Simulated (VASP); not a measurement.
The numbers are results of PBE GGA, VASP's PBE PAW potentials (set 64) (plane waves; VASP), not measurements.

A VASP calculation is set up with these files.

### POSCAR
```
HfSi2
1
    1.8360000000    -7.2850000000     0.0000000000
    1.8360000000     7.2850000000     0.0000000000
    0.0000000000     0.0000000000     3.6410000000
Si Hf
4 2
Direct
  0.5590000000   0.4410000000   0.2500000000
  0.4410000000   0.5590000000   0.7500000000
  0.2500000000   0.7500000000   0.2500000000
  0.7500000000   0.2500000000   0.7500000000
  0.8940000000   0.1060000000   0.2500000000
  0.1060000000   0.8940000000   0.7500000000
```

### INCAR
```
SYSTEM = HfSi2
PREC = Accurate; ENCUT = 300; LREAL = .FALSE.
LASPH = .TRUE.
EDIFF = 1E-6; NELM = 100; ALGO = Normal
LMAXMIX = 6
ISMEAR = 0; SIGMA = 0.05
GGA = PE
ISIF = 2
LWAVE = .FALSE.; LCHARG = .FALSE.
```

File KPOINTS:
```
Automatic mesh
0
Gamma
2 2 2
0 0 0
```

POTCAR, in this order: Si Hf_pv (PBE.64 set). Program: vasp_std.

The resulting files:

### OSZICAR
```
       N       E                     dE             d eps       ncg     rms          rms(c)
DAV:   1     0.824395113008E+02    0.82440E+02   -0.13265E+04   288   0.966E+02
DAV:   2    -0.387974602824E+02   -0.12124E+03   -0.11874E+03   322   0.225E+02
DAV:   3    -0.442509170698E+02   -0.54535E+01   -0.54143E+01   332   0.374E+01
DAV:   4    -0.443335830279E+02   -0.82666E-01   -0.82402E-01   318   0.545E+00
DAV:   5    -0.443360109936E+02   -0.24280E-02   -0.24265E-02   340   0.676E-01    0.649E+01
DAV:   6    -0.432416058827E+02    0.10944E+01   -0.47032E+00   324   0.885E+00    0.417E+01
DAV:   7    -0.433010684521E+02   -0.59463E-01   -0.24959E+00   308   0.731E+00    0.407E+00
DAV:   8    -0.431383580433E+02    0.16271E+00   -0.61165E-01   342   0.395E+00    0.153E+00
DAV:   9    -0.431316009087E+02    0.67571E-02   -0.14815E-01   330   0.176E+00    0.548E-01
DAV:  10    -0.431288058499E+02    0.27951E-02   -0.31120E-02   326   0.828E-01    0.499E-01
DAV:  11    -0.431285652428E+02    0.24061E-03   -0.18322E-03   318   0.231E-01    0.164E-01
DAV:  12    -0.431285798198E+02   -0.14577E-04   -0.22548E-04   352   0.615E-02    0.395E-02
DAV:  13    -0.431285728251E+02    0.69947E-05   -0.51325E-05   342   0.272E-02    0.146E-02
DAV:  14    -0.431285725521E+02    0.27299E-06   -0.56192E-06   294   0.103E-02
   1 F= -.43128573E+02 E0= -.43123990E+02  d E =-.916423E-02
```

### OUTCAR
```
------------------------ aborting loop because EDIFF is reached ----------------------------------------
  FORCE on cell =-STRESS in cart. coord.  units (eV):
  Direction    XX          YY          ZZ          XY          YZ          ZX
  --------------------------------------------------------------------------------------
  Total        2.5514971     -5.4935836      5.4806841      0.0000000     -0.0000000      0.0000000
  in kB       41.9713326    -90.3677386     90.1555453      0.0000000     -0.0000000      0.0000000
  external PRESSURE =      13.9197131 kB  Pullay stress =       0.0000000 kB
  volume of cell :       97.40
      direct lattice vectors                 reciprocal lattice vectors
     1.836000000 -7.285000000  0.000000000     0.272331155 -0.068634180  0.000000000
     1.836000000  7.285000000  0.000000000     0.272331155  0.068634180  0.000000000
     0.000000000  0.000000000  3.641000000     0.000000000  0.000000000  0.274649821
  FREE ENERGIE OF THE ION-ELECTRON SYSTEM (eV)
  ---------------------------------------------------
  free  energy   TOTEN  =       -43.1285725521 eV

  energy  without entropy=      -43.1194083239  energy(sigma->0) =      -43.12399044
```
(Selected blocks of OUTCAR.)

At this cut-off the stress carries a Pulay error, which pulls relaxed volumes low.

The structure comes from a measured HfSi2 entry of the Crystallography Open Database, whose conditions weren't checked. The cell was not relaxed at this level. The k-mesh is coarse (spacing up to 0.88 per Å, 2π included), so the numbers may not be converged in it. The run is one of a series of settings (KPOINTS 2×2×2 Γ-centred mesh against the base run), some of them coarse on purpose.
